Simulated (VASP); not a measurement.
# LuVN2 (Amm2) in VASP: single point with LDA+U

Aim: the single point of LuVN2 with LDA+U.

Everything below comes from runs of VASP 6.6.1. Logs are shortened: lines on timing, memory, paths and dates and some standing lists are left out, and cuts for length are marked.

## 1. The cell of the first run

The structure is orthorhombic, space group Amm2 (No. 38). Conventional cell: a = 3.543 Å, b = 4.613 Å, c = 6.065 Å, α = 90.00°, β = 90.00°, γ = 90.00°. Within 3.4 Å of Lu (site symmetry mm2) lie 8 N at 2.60 to 2.69 Å and 6 V at 2.97 to 3.00 Å. Within 2.6 Å of V (site symmetry mm2) lie 4 N at 1.96 to 2.01 Å. N (site symmetry m) has 1 N at 1.44 Å and 2 V at 1.96 to 2.01 Å within 2.1 Å.

## 2. Single point, LDA+U, collinear spin, ferromagnetic start

File INCAR:

```
  PREC = Accurate
  ENCUT = 520
  EDIFF = 1E-6
  ISMEAR = -1
  SIGMA = 0.05
  LREAL = False
  LASPH = True
  NELM = 150
  ALGO = Normal
  ISIF = 2
  LWAVE = False
  LCHARG = False
  ISPIN = 2
  MAGMOM = 0 2 0 0
  LORBIT = 11
  LMAXMIX = 4
  LDAU = True
  LDAUTYPE = 2
  LDAUL = -1 2 -1
  LDAUU = 0 3.2 0
  LDAUJ = 0 0 0
  LDAUPRINT = 1
  GGA = CA
  NBANDS = 36
```

File KPOINTS:

```
Automatic mesh
0
Gamma
  6 5 5
```

File POSCAR:

```
LuVN2
1.0
    3.5425450000      0.0000000000      0.0000000000
    0.0000000000      2.3067110000      3.0325680000
    0.0000000000     -2.3067110000      3.0325680000
Lu V N
1 1 2
Direct
    0.0000000000      0.9922457600      0.9922457600
    0.5000000000      0.3912907300      0.3912907300
    0.5000000000      0.8572814000      0.5441819400
    0.5000000000      0.5441819400      0.8572814000
```

Potentials or basis: VASP PAW PBE potentials, release 64 (Lu, V_sv, N).

On the command line:

```bash
cat potpaw_PBE.64/Lu/POTCAR potpaw_PBE.64/V_sv/POTCAR potpaw_PBE.64/N/POTCAR > POTCAR
mpirun -np 1 vasp_std > vasp.out
```

OUTCAR:

```text
PREC = Accurate
   ENCUT = 520
   EDIFF = 1E-6
   ISMEAR = -1
   LREAL = False
   LASPH = True
   NELM = 150
   ISIF = 2
   ISPIN = 2
   LORBIT = 11
   GGA = CA

 ion  position               nearest neighbor table
   1  0.000  0.992  0.992-   3 2.60   4 2.60   3 2.60   4 2.60   4 2.69   3 2.69   4 2.69   3 2.69
                             2 2.97   2 2.97   2 2.97   2 2.97   2 3.00   2 3.00
   2  0.500  0.391  0.391-   4 1.96   3 1.96   3 2.01   4 2.01   1 2.97   1 2.97   1 2.97   1 2.97
                             1 3.00   1 3.00
   3  0.500  0.857  0.544-   4 1.44   2 1.96   2 2.01   1 2.60   1 2.60   1 2.69   1 2.69
   4  0.500  0.544  0.857-   3 1.44   2 1.96   2 2.01   1 2.60   1 2.60   1 2.69   1 2.69

  LATTYP: Found a base centered orthorhombic cell.
 ALAT       =     4.6134220000
 B/A-ratio  =     1.3146718423
 C/A-ratio  =     0.7678779440

  Lattice vectors:

 A1 = (   0.0000000000,   2.3067110000,  -3.0325680000)
 A2 = (   0.0000000000,   2.3067110000,   3.0325680000)
 A3 = (   3.5425450000,   0.0000000000,   0.0000000000)

Analysis of symmetry for initial positions (statically):
=====================================================================
 Subroutine PRICEL returns:
 Original cell was already a primitive cell.

 Routine SETGRP: Setting up the symmetry group for a
 base centered orthorhombic supercell.

 Subroutine GETGRP returns: Found  4 space group operations
 (whereof  4 operations were pure point group operations)
 out of a pool of  8 trial point group operations.

The static configuration has the point symmetry C_2v.

Analysis of symmetry for dynamics (positions and initial velocities):
=====================================================================
 Subroutine PRICEL returns:
 Original cell was already a primitive cell.

 Routine SETGRP: Setting up the symmetry group for a
 base centered orthorhombic supercell.

 Subroutine GETGRP returns: Found  4 space group operations
 (whereof  4 operations were pure point group operations)
 out of a pool of  8 trial point group operations.
[... 187 lines left out ...]
  o =  0.2115  v =  0.0000  0.0000  0.0000  0.0000  0.0000  0.0000  0.0000 -0.3298  0.0000  0.9440      0.0000  0.0000  0.0000  0.0000  0.0000  0.0000  0.0000  0.0000  0.0000  0.0000
  o =  0.3444  v =  0.0000  1.0000  0.0000  0.0000  0.0000  0.0000  0.0000  0.0000  0.0000  0.0000      0.0000  0.0000  0.0000  0.0000  0.0000  0.0000  0.0000  0.0000  0.0000  0.0000
  o =  0.3727  v =  0.0000  0.0000 -0.3882  0.0000  0.9216  0.0000  0.0000  0.0000  0.0000  0.0000      0.0000  0.0000  0.0000  0.0000  0.0000  0.0000  0.0000  0.0000  0.0000  0.0000
  o =  0.4677  v =  1.0000  0.0000  0.0000  0.0000  0.0000  0.0000  0.0000  0.0000  0.0000  0.0000      0.0000  0.0000  0.0000  0.0000  0.0000  0.0000  0.0000  0.0000  0.0000  0.0000
  o =  0.6402  v =  0.0000  0.0000  0.9216  0.0000  0.3882  0.0000  0.0000  0.0000  0.0000  0.0000      0.0000  0.0000  0.0000  0.0000  0.0000  0.0000  0.0000  0.0000  0.0000  0.0000
  o =  0.7510  v =  0.0000  0.0000  0.0000 -1.0000  0.0000  0.0000  0.0000  0.0000  0.0000  0.0000      0.0000  0.0000  0.0000  0.0000  0.0000  0.0000  0.0000  0.0000  0.0000  0.0000

 number of electron      48.0000023 magnetization       2.1706877

 Free energy of the ion-electron system (eV)
  ---------------------------------------------------
  ext. energy  EPLUGINS =         0.00000000
  ---------------------------------------------------
  free energy    TOTEN  =       -32.27598475 eV

  energy without entropy =      -32.26445808  energy(sigma->0) =      -32.27022141

 E-fermi :   6.8875     XC(G=0): -12.6349

 val. band max:        6.8480987608   @ k =   0.3333   0.4000   0.0000
 cond. band min:       6.8942301855   @ k =   0.3333   0.2000  -0.0000
 fundamental gap:      0.0461314247
 Fermi energy:         6.8874989018

 spin component 1

 k-point     1 :       0.0000    0.0000    0.0000
  band No.  band energies     occupation
      1     -57.5922      1.00000
      2     -49.8130      1.00000
      3     -32.0427      1.00000
      4     -32.0220      1.00000
      5     -31.7421      1.00000
      6     -20.8197      1.00000
[... 1865 lines left out ...]
     35      13.9875      0.00000
     36      16.3006      0.00000

 [... further k-points ...]

------------------------ aborting loop because EDIFF is reached ----------------------------------------

  FORCE on cell =-STRESS in cart. coord.  units (eV):
  Direction    XX          YY          ZZ          XY          YZ          ZX
  --------------------------------------------------------------------------------------
  -------------------------------------------------------------------------------------
  Total       -2.6716472     -1.7857104     -1.9679157      0.0000000      0.0000000      0.0000000
  in kB      -86.3655590    -57.7261377    -63.6162365      0.0000000      0.0000000      0.0000000
  external PRESSURE =     -69.2359777 kB  Pullay stress =       0.0000000 kB

 VOLUME and BASIS-vectors are now :
 -----------------------------------------------------------------------------
  energy-cutoff  :      520.00
  volume of cell :       49.56
      direct lattice vectors                 reciprocal lattice vectors
     3.542545000  0.000000000  0.000000000     0.282282935  0.000000000  0.000000000
     0.000000000  2.306711000  3.032568000     0.000000000  0.216758840  0.164876765
     0.000000000 -2.306711000  3.032568000     0.000000000 -0.216758840  0.164876765

 POSITION                                       TOTAL-FORCE (eV/Angst)
 -----------------------------------------------------------------------------------
      0.00000      0.00000      6.01811         0.000000     -0.000000     -0.683941
      1.77127      0.00000      2.37323         0.000000     -0.000000      0.570673
      1.77127      0.72223      4.25003         0.000000     -0.410024      0.056634
      1.77127     -0.72223      4.25003         0.000000      0.410024      0.056634
 -----------------------------------------------------------------------------------
    total drift:                               -0.000000     -0.000000      0.000117

  FREE ENERGIE OF THE ION-ELECTRON SYSTEM (eV)
  ---------------------------------------------------
  free  energy   TOTEN  =       -32.2759847482 eV

  energy  without entropy=      -32.2644580797  energy(sigma->0) =      -32.27022141

 total charge

# of ion       s       p       d       f       tot
--------------------------------------------------
    1        2.217   6.066   0.942  14.031  23.257
    2        2.268   6.276   3.250   0.000  11.795
    3        1.220   2.471   0.000   0.000   3.691
    4        1.220   2.471   0.000   0.000   3.691
--------------------------------------------------
tot          6.927  17.283   4.193  14.031  42.434

 magnetization (x)

# of ion       s       p       d       f       tot
--------------------------------------------------
    1        0.006   0.010   0.080   0.010   0.106
    2        0.017   0.032   1.857   0.000   1.906
    3       -0.005  -0.025   0.000   0.000  -0.030
    4       -0.005  -0.025   0.000   0.000  -0.030
--------------------------------------------------
tot          0.012  -0.008   1.936   0.010   1.951
```

stdout:

```text
POSCAR found type information on POSCAR LuV N
 POSCAR found :  3 types and       4 ions
 scaLAPACK will be used
 -----------------------------------------------------------------------------
|                                                                             |
|                                                                             |
|     You enforced a specific xc type in the INCAR file but a different       |
|     I HOPE YOU KNOW WHAT YOU ARE DOING!                                     |
|                                                                             |
 -----------------------------------------------------------------------------

 LDA part: xc-table for (Slater(with rela. corr.)+CA(PZ))
 , standard interpolation
 POSCAR, INCAR and KPOINTS ok, starting setup
 FFT: planning ... GRIDC
 FFT: planning ... GRID_SOFT
 FFT: planning ... GRID
 WAVECAR not read
 entering main loop
```

Wall time 2.8 min (1 thread of Intel Xeon Platinum 8259CL at 2.50GHz (Skylake/Cascade Lake), shared host); peak memory 0.23 GiB.

Results:

* Free energy: -32.2760 eV
* Pressure: -6.9 GPa
* Largest force: 0.684 eV/Å
* Net moment: 2.17 μB per cell
* Site moments: Lu +0.11; V +1.91; N -0.03 μB
* Valence electrons inside the program's atomic spheres: Lu 23.26; V 11.79; N 3.69

Forces in eV/Å, atoms in the order of the input:
```
Lu   0.000  0.000 -0.684
V    0.000  0.000  0.571
N    0.000 -0.410  0.057
N    0.000  0.410  0.057
```

Levels at points of the mesh, in eV from the Fermi level:
Spin up:
```
           k point  band 23  band 24  band 25  band 26  band 27  band 28
(0.00, 0.00, 0.00)    -1.75    -1.46    -0.63    -0.40     0.40     1.78
(0.50, 0.00, 0.00)    -2.30    -0.38     0.44     0.45     0.87     2.31
```
Spin down:
```csv
k point,band 20,band 21,band 22,band 23,band 24,band 25,band 26,band 27
"(0.00, 0.00, 0.00)",-5.45,-2.99,-2.98,-1.29,0.31,0.62,1.70,1.86
"(0.50, 0.00, 0.00)",-5.65,-3.96,-3.70,0.35,0.63,1.44,2.25,2.88
```

Eigenvalues of the final occupation matrices:
```
    site  spin  trace               eigenvalues
site 2 d     1   2.58  0.34 0.37 0.47 0.64 0.75
site 2 d     2   0.71  0.06 0.10 0.12 0.21 0.21
```

Caveat: the cell stands under tension; the PAW data sets were made with another functional, which shifts forces and pressure a little; spin-orbit coupling is left out, which moves the levels of the heavy elements. The state reached can hang on the start; a lower one may exist.
